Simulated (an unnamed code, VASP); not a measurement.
# Cross-check of Ir (Ir(100) film of 2 layers) between VASP and the unnamed code

One calculation is typed for both programs; each brings its own data sets. How far apart do they land? The cell is taken from a series of runs on this material, whose earlier steps may have relaxed, scaled, displaced or heated it; both programs get it as it stands.

Method: plane waves, with VASP 6.6.1 beside it; PBE, in the unnamed code.

## (1) The starting structure

The cell holds 2 atoms: 2 Ir. Cell: a = 2.660 Å, b = 2.660 Å, c = 27.640 Å, α = 90.0°, β = 90.0°, γ = 90.0°. It derives from Ir. Vacuum lies along c.

Coordinates:

```cif
data_structure
_symmetry_space_group_name_H-M 'P 1'
_symmetry_Int_Tables_number 1
_cell_length_a 2.6597
_cell_length_b 2.6597
_cell_length_c 27.6400
_cell_angle_alpha 90.000
_cell_angle_beta 90.000
_cell_angle_gamma 90.000
_cell_volume 195.53
loop_
_atom_site_label
_atom_site_type_symbol
_atom_site_fract_x
_atom_site_fract_y
_atom_site_fract_z
_atom_site_occupancy
Ir1 Ir 0.00000 0.00000 0.20092 1
Ir2 Ir 0.50000 0.50000 0.26651 1
```

## (2) VASP: zone-centre phonons, PBE

Second derivatives magnify differences that forces hide, and they need a tight electronic threshold.

Lines of VASP's logs that name or quote its potential files are left out.

INCAR

```
SYSTEM = Ir
PREC = Accurate
ENCUT = 500
EDIFF = 1E-08
NELM = 120
ISMEAR = 1
SIGMA = 0.2
LREAL = .FALSE.
ALGO = Normal
GGA = PE
NBANDS = 15
LASPH = .TRUE.
LORBIT = 11
LWAVE = .FALSE.
LCHARG = .FALSE.
ISIF = 2
IBRION = 8
GGA_COMPAT = .FALSE.
NELMDL = -8
KPAR = 2
```

POSCAR

```
Ir
1.0
    2.6597333852      0.0000000000      0.0000000000
    0.0000000000      2.6597333852      0.0000000000
    0.0000000000      0.0000000000     27.6400002288
Ir
2
Direct
    0.0000000000      0.0000000000      0.2009236555
    0.5000000000      0.5000000000      0.2665148356
```

KPOINTS

```
Automatic mesh
0
Gamma
6 6 1
0 0 0
```

The projector-augmented-wave data sets are Ir (PBE family, release 64).

Started as:

```bash
$ mpirun -np 2 vasp_std
```

Numbers of over 12 decimals in the logs are rounded to 6 here.

What it wrote:

```text
[banner, memory and clock lines left out]
running    2 mpi-ranks, on    1 nodes
 distrk:  each k-point on    1 cores,    2 groups
 distr:  one band on    1 cores,    1 groups

 POSCAR found type information on POSCAR Ir
 POSCAR found :  1 types and       2 ions
 LDA part: xc-table for (Slater+PW92), standard interpolation
 POSCAR, INCAR and KPOINTS ok, starting setup
 FFT: planning ... GRIDC
 FFT: planning ... GRID_SOFT
 FFT: planning ... GRID
 WAVECAR not read
 entering main loop
       N       E                     dE             d eps       ncg     rms          rms(c)
DAV:   1     0.140755884798E+03    0.14076E+03   -0.59464E+03   300   0.865E+02
DAV:   2    -0.555437548667E+01   -0.14631E+03   -0.13405E+03   412   0.237E+02
DAV:   3    -0.159122546752E+02   -0.10358E+02   -0.97773E+01   386   0.635E+01
DAV:   4    -0.161107630064E+02   -0.19851E+00   -0.19718E+00   370   0.114E+01
DAV:   5    -0.161143998312E+02   -0.36368E-02   -0.36338E-02   392   0.125E+00
DAV:   6    -0.161145313846E+02   -0.13155E-03   -0.13155E-03   394   0.236E-01
DAV:   7    -0.161145371627E+02   -0.57780E-05   -0.57777E-05   431   0.365E-02
DAV:   8    -0.161145373472E+02   -0.18457E-06   -0.18458E-06   434   0.484E-03    0.183E+01
DAV:   9    -0.152192929400E+02    0.89524E+00   -0.18546E+00   391   0.149E+01    0.782E+00
DAV:  10    -0.150927799903E+02    0.12651E+00   -0.47765E-01   384   0.664E+00    0.194E+00
DAV:  11    -0.150847077098E+02    0.80723E-02   -0.23408E-02   371   0.156E+00    0.762E-01
DAV:  12    -0.150837212140E+02    0.98650E-03   -0.14559E-03   381   0.301E-01    0.735E-02
DAV:  13    -0.150837542737E+02   -0.33060E-04   -0.22176E-04   357   0.108E-01    0.157E-02
DAV:  14    -0.150837677269E+02   -0.13453E-04   -0.24848E-05   393   0.306E-02    0.195E-02
[...]
DAV:  18    -0.150837793808E+02   -0.12292E-05   -0.91077E-08   345   0.991E-04    0.253E-04
DAV:  19    -0.150837802791E+02   -0.89824E-06   -0.67697E-08   308   0.684E-04    0.191E-04
DAV:  20    -0.150837805440E+02   -0.26494E-06   -0.10698E-08   305   0.305E-04    0.749E-05
DAV:  21    -0.150837807024E+02   -0.15839E-06   -0.75099E-09   284   0.203E-04    0.653E-05
DAV:  22    -0.150837807543E+02   -0.51899E-07   -0.49400E-10   304   0.133E-04    0.630E-05
DAV:  23    -0.150837807781E+02   -0.23836E-07   -0.44580E-10   234   0.935E-05    0.191E-05
DAV:  24    -0.150837807904E+02   -0.12237E-07   -0.12089E-10   255   0.526E-05    0.585E-06
DAV:  25    -0.150837807939E+02   -0.35320E-08   -0.18372E-11   248   0.267E-05
   1 F= -.15083781E+02 E0= -.15076343E+02  d E =-.223121E-01
 Linear response reoptimize wavefunctions to high precision
DAV:   1    -0.150837807950E+02   -0.10868E-08    0.66583E-12   248   0.215E-05
DAV:   2    -0.150837807950E+02   -0.43656E-10    0.15618E-11   262   0.100E-05
 Linear response DOF=           2
 Linear response progress:
  Degree of freedom:   1/  2
       N       E                     dE             d eps       ncg     rms          rms(c)
RMM:   1    -0.177629860263E+00   -0.17763E+00   -0.16100E-01   872   0.280E+00
RMM:   2    -0.173427541634E+00    0.42023E-02   -0.56936E-03   676   0.729E-01    0.135E-01
RMM:   3    -0.172855710550E+00    0.57183E-03   -0.51675E-04   710   0.168E-01    0.774E-02
RMM:   4    -0.172477246040E+00    0.37846E-03   -0.58549E-04   735   0.151E-01    0.168E-02
RMM:   5    -0.172482264885E+00   -0.50188E-05   -0.30164E-05   784   0.441E-02    0.201E-02
RMM:   6    -0.172468543803E+00    0.13721E-04   -0.15762E-05   660   0.229E-02    0.946E-03
RMM:   7    -0.172426734270E+00    0.41810E-04   -0.76757E-06   723   0.138E-02    0.125E-03
RMM:   8    -0.172420424537E+00    0.63097E-05   -0.79423E-06   822   0.736E-03    0.605E-04
RMM:   9    -0.172415182445E+00    0.52421E-05   -0.82019E-06   819   0.575E-03    0.219E-04
RMM:  10    -0.172413570764E+00    0.16117E-05   -0.82115E-06   850   0.528E-03    0.615E-05
RMM:  11    -0.172413788129E+00   -0.21736E-06   -0.82389E-06   843   0.513E-03    0.146E-05
RMM:  12    -0.172413881945E+00   -0.93816E-07   -0.82422E-06   880   0.510E-03    0.758E-06
RMM:  13    -0.172413877041E+00    0.49034E-08   -0.81115E-06   839   0.509E-03    0.228E-06
RMM:  14    -0.172413890118E+00   -0.13077E-07   -0.82230E-06   833   0.508E-03    0.177E-06
[...]
RMM:  18    -0.172413884537E+00    0.11365E-08   -0.73107E-06   503   0.508E-03    0.813E-07
RMM:  19    -0.172413884548E+00   -0.11301E-10   -0.73949E-06   433   0.508E-03    0.542E-07
RMM:  20    -0.172413884021E+00    0.52658E-09   -0.73767E-06   596   0.508E-03    0.522E-07
RMM:  21    -0.172413884934E+00   -0.91290E-09   -0.73868E-06   583   0.508E-03    0.322E-07
RMM:  22    -0.172413884796E+00    0.13832E-09   -0.73613E-06   433   0.508E-03    0.408E-07
RMM:  23    -0.172413884575E+00    0.22125E-09   -0.74204E-06   469   0.508E-03    0.365E-07
RMM:  24    -0.172413884444E+00    0.13027E-09   -0.73434E-06   454   0.508E-03    0.329E-07
RMM:  25    -0.172413884458E+00   -0.13260E-10   -0.74733E-06   491   0.508E-03    0.348E-07
 first order change of Fermi-energy  -0.89375E-03
 force on displaced ion       1 direction 1 :  -8.591   0.000  -0.001
 Linear response progress:
  Degree of freedom:   2/  2
       N       E                     dE             d eps       ncg     rms          rms(c)
RMM:   1    -0.253269131166E+00   -0.25327E+00   -0.15971E-01   537   0.291E+00
RMM:   2    -0.251104250263E+00    0.21649E-02   -0.60256E-03   445   0.644E-01    0.359E-01
RMM:   3    -0.251287544286E+00   -0.18329E-03   -0.63784E-04   395   0.242E-01    0.260E-01
RMM:   4    -0.253089000511E+00   -0.18015E-02   -0.19458E-03   476   0.396E-01    0.356E-01
RMM:   5    -0.251355208916E+00    0.17338E-02   -0.11923E-03   457   0.296E-01    0.500E-02
RMM:   6    -0.251336684311E+00    0.18525E-04   -0.11747E-04   450   0.857E-02    0.155E-02
RMM:   7    -0.251237452158E+00    0.99232E-04   -0.25634E-05   468   0.322E-02    0.516E-03
RMM:   8    -0.251222943200E+00    0.14509E-04   -0.80506E-06   467   0.122E-02    0.163E-03
RMM:   9    -0.251208169692E+00    0.14774E-04   -0.85536E-06   505   0.730E-03    0.457E-04
RMM:  10    -0.251205408167E+00    0.27615E-05   -0.89090E-06   514   0.595E-03    0.286E-04
RMM:  11    -0.251205548706E+00   -0.14054E-06   -0.89548E-06   461   0.563E-03    0.965E-05
RMM:  12    -0.251206112716E+00   -0.56401E-06   -0.89619E-06   541   0.550E-03    0.842E-05
RMM:  13    -0.251207921514E+00   -0.18088E-05   -0.89754E-06   495   0.554E-03    0.285E-05
RMM:  14    -0.251208366617E+00   -0.44510E-06   -0.89675E-06   553   0.539E-03    0.294E-05
[...]
RMM:  32    -0.251208501047E+00   -0.27497E-09   -0.93089E-06   302   0.529E-03    0.112E-07
RMM:  33    -0.251208500863E+00    0.18377E-09   -0.91945E-06   275   0.529E-03    0.154E-07
RMM:  34    -0.251208501288E+00   -0.42477E-09   -0.93142E-06   261   0.529E-03    0.191E-07
RMM:  35    -0.251208500980E+00    0.30728E-09   -0.92000E-06   245   0.529E-03    0.154E-07
RMM:  36    -0.251208500854E+00    0.12633E-09   -0.93160E-06   240   0.529E-03    0.317E-07
RMM:  37    -0.251208500982E+00   -0.12825E-09   -0.91825E-06   239   0.529E-03    0.244E-07
RMM:  38    -0.251208500945E+00    0.37486E-10   -0.93305E-06   238   0.529E-03    0.279E-07
RMM:  39    -0.251208500852E+00    0.93227E-10   -0.91847E-06   243   0.529E-03    0.269E-07
 first order change of Fermi-energy   0.12100E+00
 force on displaced ion       1 direction 3 :   0.000   0.000 -10.980
 Linear response finished
```

Parts of OUTCAR (step 2):

```text
ion  position               nearest neighbor table
   1  0.000  0.000  0.201-   2 2.61   2 2.61   2 2.61   2 2.61
   2  0.500  0.500  0.267-   1 2.61   1 2.61   1 2.61   1 2.61

  LATTYP: Found a simple tetragonal cell.
 ALAT       =     2.6597333852
 C/A-ratio  =    10.3920191334

 Subroutine GETGRP returns: Found 16 space group operations
 (whereof  8 operations were pure point group operations)

The static configuration has the point symmetry C_4v.
 The point group associated with its full space group is D_4h.

 Found     10 irreducible k-points:

   k-points           NKPTS =     10   k-points in BZ     NKDIM =     10   number of bands    NBANDS=     15

   dimension x,y,z NGX =    20 NGY =   20 NGZ =  210
   dimension x,y,z NGXF=    40 NGYF=   40 NGZF=  420

   ENCUT  =  500.0 eV  36.75 Ry    6.06 a.u.   4.85  4.85 50.39*2*pi/ulx,y,z

   NELECT =      18.0000    total number of electrons

 k-points in reciprocal lattice and weights: Automatic mesh
   0.00000000  0.00000000  0.00000000       0.028
   0.16666667  0.00000000  0.00000000       0.111
   0.33333333  0.00000000  0.00000000       0.111
   0.50000000  0.00000000  0.00000000       0.056
   0.16666667  0.16666667  0.00000000       0.111
   0.33333333  0.16666667  0.00000000       0.222
   0.50000000  0.16666667  0.00000000       0.111
   0.33333333  0.33333333  0.00000000       0.111
   0.50000000  0.33333333  0.00000000       0.111
   0.50000000  0.50000000  0.00000000       0.028

 average (electrostatic) potential at core
       1 -62.0271       2 -62.0271

  Total        0.2688029      0.2688029     -0.2193042      0.0000000      0.0000000     -0.0000000
  in kB        2.2025727      2.2025727     -1.7969801      0.0000000      0.0000000     -0.0000000
  external PRESSURE =       0.8693884 kB  Pullay stress =       0.0000000 kB

  energy-cutoff  :      500.00
  volume of cell :      195.53
      direct lattice vectors                 reciprocal lattice vectors
     2.659733385  0.000000000  0.000000000     0.375977534  0.000000000  0.000000000
     0.000000000  2.659733385  0.000000000     0.000000000  0.375977534  0.000000000
     0.000000000  0.000000000 27.640000229     0.000000000  0.000000000  0.036179450

 POSITION                                       TOTAL-FORCE (eV/Angst)
 -----------------------------------------------------------------------------------
      0.00000      0.00000      5.55353         0.000000      0.000000      0.110405
      1.32987      1.32987      7.36647        -0.000000      0.000000     -0.110405
 -----------------------------------------------------------------------------------
    total drift:                               -0.000000      0.000000      0.000011

 Eigenvectors and eigenvalues of the dynamical matrix
 ----------------------------------------------------

   1 f  =    5.284025 THz    33.200510 2PiTHz  176.256113 cm-1    21.852963 meV
             X         Y         Z           dx          dy          dz
      0.000000  0.000000  5.553530     0.000000    0.000000    0.707107
      1.329867  1.329867  7.366470     0.000000    0.000000   -0.707107

   2 f  =    4.674098 THz    29.368222 2PiTHz  155.911114 cm-1    19.330506 meV
             X         Y         Z           dx          dy          dz
      0.000000  0.000000  5.553530    -0.707107    0.000000    0.000000
      1.329867  1.329867  7.366470     0.707107    0.000000    0.000000

   3 f  =    4.674098 THz    29.368222 2PiTHz  155.911114 cm-1    19.330506 meV
             X         Y         Z           dx          dy          dz
      0.000000  0.000000  5.553530     0.000000    0.707107   -0.000000
      1.329867  1.329867  7.366470     0.000000   -0.707107    0.000000

   4 f  =    0.000000 THz     0.000000 2PiTHz    0.000000 cm-1     0.000000 meV
             X         Y         Z           dx          dy          dz
      0.000000  0.000000  5.553530     0.707107    0.000000    0.000000
      1.329867  1.329867  7.366470     0.707107    0.000000    0.000000

   5 f  =    0.000000 THz     0.000000 2PiTHz    0.000000 cm-1     0.000000 meV
             X         Y         Z           dx          dy          dz
      0.000000  0.000000  5.553530     0.000000    0.707107   -0.000000
      1.329867  1.329867  7.366470     0.000000    0.707107    0.000000

   6 f  =    0.000000 THz     0.000000 2PiTHz    0.000000 cm-1     0.000000 meV
             X         Y         Z           dx          dy          dz
      0.000000  0.000000  5.553530     0.000000    0.000000    0.707107
      1.329867  1.329867  7.366470     0.000000    0.000000    0.707107

 ELASTIC MODULI CONTR FROM IONIC RELAXATION (kBar)
 Direction    XX          YY          ZZ          XY          YZ          ZX
 --------------------------------------------------------------------------------
 XX        -274.6960   -274.6960   -286.7801      0.0000     -0.0000     -0.0000
 YY        -274.6960   -274.6960   -286.7801      0.0000     -0.0000     -0.0000
 ZZ        -286.7801   -286.7801   -299.3957      0.0000      0.0000     -0.0000
 XY           0.0000      0.0000      0.0000      0.0000      0.0000      0.0000
 YZ           0.0000      0.0000      0.0000      0.0000   -174.0353     -0.0000
 ZX           0.0000      0.0000      0.0000      0.0000     -0.0000   -230.2967
 --------------------------------------------------------------------------------
```

(Continued in part 2 of 2.)

[Lines on the potential files, build, host, timing and source positions are cut from VASP's logs without a mark.]

[Logs are printed without paths, hosts, clocks, repeated set-up lines and the standing remarks that a program may print on its own settings, such as how far it seeks lower states.]

[Hosts, paths, dates, database ids (printed as entryN), source tags and the programs' standing remarks are cut or masked in the printed files.]

[VASP runs that did not converge can be left out without a line of their own.]
